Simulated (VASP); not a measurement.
OSZICAR of a VASP run on C33Si32:

**OSZICAR**
```
...
RMM:   5    -0.463208382564E+03    0.39394E-05   -0.65033E-05   292   0.181E-02
  45 F= -.46320838E+03 E0= -.46320717E+03  d E =-.197787E-01
       N       E                     dE             d eps       ncg     rms          rms(c)
DAV:   1    -0.463211903777E+03   -0.35173E-02   -0.13184E+00   328   0.302E+00    0.338E-01
RMM:   2    -0.463212728217E+03   -0.82444E-03   -0.34857E-02   328   0.458E-01    0.168E-01
RMM:   3    -0.463212485668E+03    0.24255E-03   -0.68003E-03   330   0.183E-01    0.910E-02
RMM:   4    -0.463212511521E+03   -0.25852E-04   -0.16941E-03   338   0.806E-02    0.594E-02
RMM:   5    -0.463212488198E+03    0.23323E-04   -0.27422E-04   329   0.384E-02    0.296E-02
RMM:   6    -0.463212493551E+03   -0.53532E-05   -0.10466E-04   332   0.224E-02    0.864E-03
RMM:   7    -0.463212493523E+03    0.27801E-07   -0.22029E-05   213   0.939E-03
  46 F= -.46321249E+03 E0= -.46321231E+03  d E =-.238897E-01
       N       E                     dE             d eps       ncg     rms          rms(c)
DAV:   1    -0.463214579061E+03   -0.20855E-02   -0.18464E-01   336   0.113E+00    0.126E-01
RMM:   2    -0.463214679304E+03   -0.10024E-03   -0.48137E-03   328   0.170E-01    0.624E-02
RMM:   3    -0.463214645670E+03    0.33633E-04   -0.93614E-04   331   0.679E-02    0.348E-02
RMM:   4    -0.463214645816E+03   -0.14598E-06   -0.23217E-04   335   0.298E-02    0.224E-02
RMM:   5    -0.463214642522E+03    0.32941E-05   -0.40061E-05   243   0.146E-02
  47 F= -.46321464E+03 E0= -.46321425E+03  d E =-.260387E-01
       N       E                     dE             d eps       ncg     rms          rms(c)
DAV:   1    -0.463219602176E+03   -0.49564E-02   -0.81008E-02   328   0.736E-01    0.671E-02
RMM:   2    -0.463219660550E+03   -0.58374E-04   -0.13417E-03   328   0.869E-02    0.371E-02
RMM:   3    -0.463219655516E+03    0.50339E-05   -0.22223E-04   335   0.335E-02    0.241E-02
RMM:   4    -0.463219646977E+03    0.85396E-05   -0.57957E-05   270   0.155E-02
  48 F= -.46321965E+03 E0= -.46321923E+03  d E =-.500445E-02
       N       E                     dE             d eps       ncg     rms          rms(c)
DAV:   1    -0.463230224773E+03   -0.10569E-01   -0.72710E-01   328   0.220E+00    0.202E-01
RMM:   2    -0.463230772380E+03   -0.54761E-03   -0.12236E-02   328   0.261E-01    0.113E-01
RMM:   3    -0.463230737945E+03    0.34435E-04   -0.20795E-03   337   0.101E-01    0.738E-02
RMM:   4    -0.463230664398E+03    0.73547E-04   -0.51684E-04   331   0.464E-02    0.333E-02
RMM:   5    -0.463230670115E+03   -0.57174E-05   -0.14915E-04   347   0.247E-02    0.131E-02
RMM:   6    -0.463230670748E+03   -0.63297E-06   -0.22264E-05   204   0.106E-02
  49 F= -.46323067E+03 E0= -.46323019E+03  d E =-.160282E-01
       N       E                     dE             d eps       ncg     rms          rms(c)
DAV:   1    -0.463233081857E+03   -0.24117E-02   -0.29069E+00   328   0.440E+00    0.403E-01
RMM:   2    -0.463235296833E+03   -0.22150E-02   -0.49419E-02   328   0.524E-01    0.224E-01
RMM:   3    -0.463235114204E+03    0.18263E-03   -0.81850E-03   337   0.202E-01    0.145E-01
RMM:   4    -0.463234818011E+03    0.29619E-03   -0.20689E-03   331   0.929E-02    0.652E-02
RMM:   5    -0.463234840690E+03   -0.22679E-04   -0.59048E-04   347   0.493E-02    0.260E-02
RMM:   6    -0.463234843797E+03   -0.31064E-05   -0.91163E-05   324   0.211E-02
  50 F= -.46323484E+03 E0= -.46323425E+03  d E =-.202013E-01
       N       E                     dE             d eps       ncg     rms          rms(c)
DAV:   1    -0.463235949250E+03   -0.11086E-02   -0.31297E-01   328   0.145E+00    0.132E-01
RMM:   2    -0.463236174389E+03   -0.22514E-03   -0.52473E-03   328   0.171E-01    0.732E-02
RMM:   3    -0.463236151757E+03    0.22632E-04   -0.83938E-04   335   0.659E-02    0.475E-02
RMM:   4    -0.463236121406E+03    0.30351E-04   -0.24412E-04   332   0.304E-02    0.217E-02
RMM:   5    -0.463236122991E+03   -0.15855E-05   -0.58978E-05   268   0.160E-02
  51 F= -.46323612E+03 E0= -.46323557E+03  d E =-.214805E-01
       N       E                     dE             d eps       ncg     rms          rms(c)
DAV:   1    -0.463240669984E+03   -0.45486E-02   -0.17465E-01   336   0.104E+00    0.110E-01
RMM:   2    -0.463240753054E+03   -0.83070E-04   -0.31667E-03   328   0.121E-01    0.590E-02
RMM:   3    -0.463240728901E+03    0.24152E-04   -0.61324E-04   334   0.485E-02    0.369E-02
RMM:   4    -0.463240710867E+03    0.18034E-04   -0.14012E-04   307   0.234E-02    0.154E-02
RMM:   5    -0.463240711956E+03   -0.10883E-05   -0.27394E-05   217   0.104E-02
  52 F= -.46324071E+03 E0= -.46324025E+03  d E =-.458896E-02
       N       E                     dE             d eps       ncg     rms          rms(c)
DAV:   1    -0.463243494692E+03   -0.27838E-02   -0.45201E-01   328   0.167E+00    0.177E-01
RMM:   2    -0.463243726557E+03   -0.23187E-03   -0.83123E-03   328   0.196E-01    0.953E-02
RMM:   3    -0.463243672821E+03    0.53736E-04   -0.16284E-03   335   0.790E-02    0.605E-02
RMM:   4    -0.463243626235E+03    0.46586E-04   -0.37513E-04   332   0.381E-02    0.254E-02
RMM:   5    -0.463243629921E+03   -0.36857E-05   -0.79057E-05   269   0.173E-02
  53 F= -.46324363E+03 E0= -.46324330E+03  d E =-.750693E-02
       N       E                     dE             d eps       ncg     rms          rms(c)
DAV:   1    -0.463247397820E+03   -0.37716E-02   -0.14251E-01   344   0.953E-01    0.840E-02
RMM:   2    -0.463247501970E+03   -0.10415E-03   -0.23300E-03   328   0.113E-01    0.461E-02
RMM:   3    -0.463247498605E+03    0.33653E-05   -0.41863E-04   333   0.436E-02    0.299E-02
RMM:   4    -0.463247487158E+03    0.11447E-04   -0.10199E-04   316   0.207E-02    0.126E-02
RMM:   5    -0.463247488542E+03   -0.13839E-05   -0.24093E-05   211   0.989E-03
  54 F= -.46324749E+03 E0= -.46324724E+03  d E =-.385862E-02
       N       E                     dE             d eps       ncg     rms          rms(c)
DAV:   1    -0.463252576095E+03   -0.50889E-02   -0.12805E+00   328   0.286E+00    0.252E-01
RMM:   2    -0.463253505519E+03   -0.92942E-03   -0.20850E-02   328   0.336E-01    0.138E-01
RMM:   3    -0.463253463698E+03    0.41821E-04   -0.36975E-03   332   0.130E-01    0.887E-02
RMM:   4    -0.463253357684E+03    0.10601E-03   -0.90828E-04   330   0.618E-02    0.364E-02
RMM:   5    -0.463253372683E+03   -0.14998E-04   -0.23311E-04   354   0.294E-02    0.173E-02
RMM:   6    -0.463253374239E+03   -0.15559E-05   -0.30561E-05   217   0.127E-02
  55 F= -.46325337E+03 E0= -.46325327E+03  d E =-.974432E-02
       N       E                     dE             d eps       ncg     rms          rms(c)
DAV:   1    -0.463253522297E+03   -0.14961E-03   -0.49363E-02   376   0.560E-01    0.493E-02
RMM:   2    -0.463253558015E+03   -0.35718E-04   -0.79648E-04   328   0.661E-02    0.270E-02
RMM:   3    -0.463253555926E+03    0.20899E-05   -0.13284E-04   325   0.256E-02    0.174E-02
RMM:   4    -0.463253552863E+03    0.30629E-05   -0.40511E-05   227   0.123E-02
  56 F= -.46325355E+03 E0= -.46325346E+03  d E =-.992294E-02
       N       E                     dE             d eps       ncg     rms          rms(c)
DAV:   1    -0.463255658094E+03   -0.21022E-02   -0.12120E-01   328   0.845E-01    0.788E-02
RMM:   2    -0.463255710406E+03   -0.52311E-04   -0.18186E-03   328   0.928E-02    0.416E-02
RMM:   3    -0.463255703356E+03    0.70498E-05   -0.33727E-04   334   0.365E-02    0.268E-02
RMM:   4    -0.463255694442E+03    0.89132E-05   -0.83380E-05   287   0.178E-02
  57 F= -.46325569E+03 E0= -.46325561E+03  d E =-.214158E-02
       N       E                     dE             d eps       ncg     rms          rms(c)
DAV:   1    -0.463258567115E+03   -0.28638E-02   -0.10884E+00   328   0.253E+00    0.235E-01
RMM:   2    -0.463259059130E+03   -0.49202E-03   -0.16325E-02   328   0.278E-01    0.124E-01
RMM:   3    -0.463258997843E+03    0.61287E-04   -0.30065E-03   333   0.109E-01    0.801E-02
RMM:   4    -0.463258920107E+03    0.77736E-04   -0.73854E-04   331   0.533E-02    0.356E-02
RMM:   5    -0.463258932271E+03   -0.12164E-04   -0.18025E-04   342   0.252E-02    0.154E-02
RMM:   6    -0.463258933974E+03   -0.17023E-05   -0.21938E-05   211   0.106E-02
  58 F= -.46325893E+03 E0= -.46325887E+03  d E =-.538111E-02
       N       E                     dE             d eps       ncg     rms          rms(c)
DAV:   1    -0.463260952776E+03   -0.20205E-02   -0.19707E-01   360   0.106E+00    0.966E-02
RMM:   2    -0.463261098313E+03   -0.14554E-03   -0.31858E-03   328   0.125E-01    0.503E-02
RMM:   3    -0.463261096612E+03    0.17007E-05   -0.55760E-04   332   0.485E-02    0.313E-02
RMM:   4    -0.463261087575E+03    0.90375E-05   -0.12596E-04   310   0.222E-02    0.150E-02
RMM:   5    -0.463261088734E+03   -0.11586E-05   -0.26381E-05   214   0.102E-02
  59 F= -.46326109E+03 E0= -.46326103E+03  d E =-.215476E-02
       N       E                     dE             d eps       ncg     rms          rms(c)
DAV:   1    -0.463262044179E+03   -0.95660E-03   -0.61332E-01   328   0.187E+00    0.171E-01
RMM:   2    -0.463262504859E+03   -0.46068E-03   -0.99566E-03   328   0.222E-01    0.887E-02
RMM:   3    -0.463262505019E+03   -0.16034E-06   -0.17985E-03   334   0.859E-02    0.559E-02
RMM:   4    -0.463262475046E+03    0.29973E-04   -0.36925E-04   332   0.385E-02    0.261E-02
RMM:   5    -0.463262478848E+03   -0.38015E-05   -0.88488E-05   286   0.184E-02
  60 F= -.46326248E+03 E0= -.46326242E+03  d E =-.354487E-02
```

**Question.** Which electronic solver shows in the log?

**Answer.** Each ionic step shown in full opens with one blocked Davidson step (DAV) and goes on with RMM-DIIS (RMM). The INCAR had ALGO = Fast.

**Question.** Can the final energy be trusted as converged?

**Answer.** Convergence was not reached. It stopped with EDIFF = 1E-5, NELM = 100, NSW = 60 and EDIFFG = -0.03 after 60 ionic steps (PBE GGA, plane waves, VASP's PBE PAW potentials (set 64)). The run did not end as a converged relaxation.  The cell is charged, with a uniform compensating background. The supercell is sampled at Γ alone, which is coarse: total energies, pressure and levels can be off, energies of defects by several tenths of an eV.

The cell is a supercell with a defect, built from SiC (zinc blende): C_i, charge -2. The run is not spin-polarised, so no state with unpaired spins was tried.
